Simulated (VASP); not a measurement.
Method: PBE GGA, VASP's PBE PAW potentials (set 64) (plane waves; VASP).

VASP input:

### POSCAR
```
La
1.0
  1.5590599535  -2.7003718048   0.0000000000
  1.5590599535   2.7003718048   0.0000000000
  0.0000000000   0.0000000000  10.2787609820
La
4
Cart
  0.0000000000   0.0000000000   5.1393804910
  0.0000000000   0.0000000000   0.0000000000
  1.5590599535   0.9001257352   2.5696902455
  1.5590599535  -0.9001257352   7.7090707365
```

### KPOINTS
```
kpoints
0
Gamma
 11 11 3
0 0 0
```

**INCAR**
```
ALGO = Normal
EDIFF = 1E-6
EDIFFG = -0.02
ENCUT = 500
GGA = PE
IBRION = 2
ISIF = 3
ISMEAR = 1
LASPH = .True.
LCHARG = .False.
LMAXMIX = 6
LREAL = .False.
LWAVE = .False.
NELM = 100
NSW = 40
PREC = Accurate
PSTRESS = 300
SIGMA = 0.1
SYSTEM = La
```

POTCAR, in this order: La (PBE.64 set). Program: vasp_std.

Output

### OSZICAR
```
       N       E                     dE             d eps       ncg     rms          rms(c)
DAV:   1     0.563572455833E+03    0.56357E+03   -0.13862E+04  1704   0.246E+03
DAV:   2     0.126498134003E+03   -0.43707E+03   -0.43096E+03  2520   0.526E+02
DAV:   3     0.379428952159E+01   -0.12270E+03   -0.12138E+03  3146   0.312E+02
DAV:   4    -0.136863361924E+02   -0.17481E+02   -0.17208E+02  3112   0.131E+02
DAV:   5    -0.157411712603E+02   -0.20548E+01   -0.19823E+01  3288   0.362E+01    0.123E+01
DAV:   6    -0.156150827618E+02    0.12609E+00   -0.31361E+00  3128   0.151E+01    0.652E+00
DAV:   7    -0.155072488122E+02    0.10783E+00   -0.85494E-01  3024   0.705E+00    0.933E-01
DAV:   8    -0.155268267800E+02   -0.19578E-01   -0.28235E-01  3224   0.314E+00    0.406E-01
DAV:   9    -0.155329035886E+02   -0.60768E-02   -0.58902E-02  2824   0.138E+00    0.164E-01
DAV:  10    -0.155342619347E+02   -0.13583E-02   -0.13521E-02  3264   0.552E-01    0.332E-02
DAV:  11    -0.155346156218E+02   -0.35369E-03   -0.36301E-03  3032   0.184E-01    0.127E-02
DAV:  12    -0.155347151635E+02   -0.99542E-04   -0.10252E-03  2456   0.759E-02    0.517E-03
DAV:  13    -0.155347440636E+02   -0.28900E-04   -0.28999E-04  1816   0.435E-02    0.155E-03
DAV:  14    -0.155347524836E+02   -0.84200E-05   -0.85195E-05  1736   0.282E-02    0.103E-03
DAV:  15    -0.155347550976E+02   -0.26141E-05   -0.25057E-05  1664   0.162E-02    0.409E-04
DAV:  16    -0.155347558473E+02   -0.74967E-06   -0.74926E-06  1600   0.144E-02
   1 F= 0.67094495E+00 E0= 0.67126159E+00  d E =0.670945E+00
```

**OUTCAR**
```
------------------------ aborting loop because EDIFF is reached ----------------------------------------
  FORCE on cell =-STRESS in cart. coord.  units (eV):
  Direction    XX          YY          ZZ          XY          YZ          ZX
  --------------------------------------------------------------------------------------
  Total       16.1902876     16.1902966     16.1993091     -0.0000000      0.0000000      0.0000000
  in kB      299.7146705    299.7148377    299.8816773     -0.0000000      0.0000000      0.0000000
  external PRESSURE =      -0.2296048 kB  Pullay stress =     300.0000000 kB
  volume of cell :       86.55
      direct lattice vectors                 reciprocal lattice vectors
     1.559059954 -2.700371805  0.000000000     0.320706076 -0.185159688  0.000000000
     1.559059954  2.700371805  0.000000000     0.320706076  0.185159688  0.000000000
     0.000000000  0.000000000 10.278760982     0.000000000  0.000000000  0.097287990
 POSITION                                       TOTAL-FORCE (eV/Angst)
 -----------------------------------------------------------------------------------
      0.00000      0.00000      5.13938        -0.000000      0.000000      0.000000
      0.00000      0.00000      0.00000        -0.000000      0.000000      0.000000
      1.55906      0.90013      2.56969         0.000000      0.000000      0.000000
      1.55906     -0.90013      7.70907        -0.000000     -0.000000      0.000000
 -----------------------------------------------------------------------------------
    total drift:                               -0.000000     -0.000000      0.000000
  FREE ENERGIE OF THE ION-ELECTRON SYSTEM (eV)
  ---------------------------------------------------
  free  energy   TOTEN  =       -15.5347558473 eV

  energy  without entropy=      -15.5338059085  energy(sigma->0) =      -15.53443920
  enthalpy is  TOTEN    =         0.6709449480 eV   P V=       16.2057007953

 reached required accuracy - stopping structural energy minimisation
```
(Selected blocks of OUTCAR.)

OUTCAR:
```
 val. band max:       14.5638404243   @ k =   0.0909  -0.0000   0.0000

 cond. band min:      14.5758734203   @ k =   0.2727   0.2727   0.3333


 Fermi energy:        14.5748016436

 k-point     1 :       0.0000    0.0000    0.0000
  band No.  band energies     occupation
      1     -18.7057      2.00000
      2     -18.1307      2.00000
      3     -18.1254      2.00000
      4     -17.4359      2.00000
      5      -4.5284      2.00000
      6      -2.1656      2.00000
      7      -2.1588      2.00000
      8       0.1925      2.00000
      9       0.1925      2.00000
     10       0.5090      2.00000
     11       0.5090      2.00000
     12       0.5216      2.00000
     13       0.5216      2.00000
     14       0.7884      2.00000
     15       0.8631      2.00000
     16       0.8631      2.00000
     17      12.3140      2.00000
     18      13.1668      2.00000
     19      13.2505      2.00000
     20      13.3590      2.00000
     21      15.5804     -0.00000
     22      15.5880     -0.00000
     23      15.6260     -0.00000
     24      15.8566     -0.00000
     25      15.9136     -0.00000
     26      16.0829     -0.00000

 k-point     2 :       0.0909   -0.0000    0.0000
  band No.  band energies     occupation
      1     -18.6262      2.00000
      2     -18.0640      2.00000
      3     -18.0587      2.00000
      4     -17.3882      2.00000
      5      -4.4177      2.00000
      6      -2.1728      2.00000
      7      -2.1679      2.00000
      8      -0.2551      2.00000
      9       0.0550      2.00000
     10       0.1499      2.00000
     11       0.1743      2.00000
     12       0.4148      2.00000
     13       0.4263      2.00000
     14       0.4620      2.00000
     15       0.7393      2.00000
     16       0.8182      2.00000
     17      12.7446      2.00000
     18      13.4690      2.00000
     19      13.7007      2.00000
     20      13.7549      2.00000
     21      14.5638      1.18429
     22      14.8041     -0.00555
...
```

The compound is La in the dhcp structure. It was relaxed first under an external pressure of 30 GPa.
